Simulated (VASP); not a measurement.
**FeCo (space group Pm-3m): computed properties**

Method: r2SCAN meta-GGA, VASP's PBE PAW potentials (set 64) (plane waves; VASP).

```yaml
space_group: Pm-3m (221)
cell: a = b = c = 2.8329 Å, α = β = γ = 90.00°
volume_per_atom: 11.37 Å^3/atom
band gap (over mesh and band path): none (metal, semimetal or under 0.01 eV)
cell_moment: 4.80 μB
density: 8.38 g/cm³
```

CoFe is modelled in the cubic space group Pm-3m (No. 221), the CsCl type structure, Pearson symbol cP2. Conventional cell: a = 2.8329 Å, b = 2.8329 Å, c = 2.8329 Å, α = 90.00°, β = 90.00°, γ = 90.00°. Fe on 1a has 8 Co at 2.453 Å and 6 Fe at 2.833 Å. Co on 1b has 8 Fe at 2.453 Å and 6 Co at 2.833 Å. (Neighbours: up to the widest gap in distance over summed covalent radii, below 1.35, at either atom.)

The run has a spin-polarised start.

The structure comes from a computed database's FeCo entry (Pm-3m); how it stands against other phases isn't given here. It was relaxed first. Symmetry was kept, so distortions that lower it aren't found.
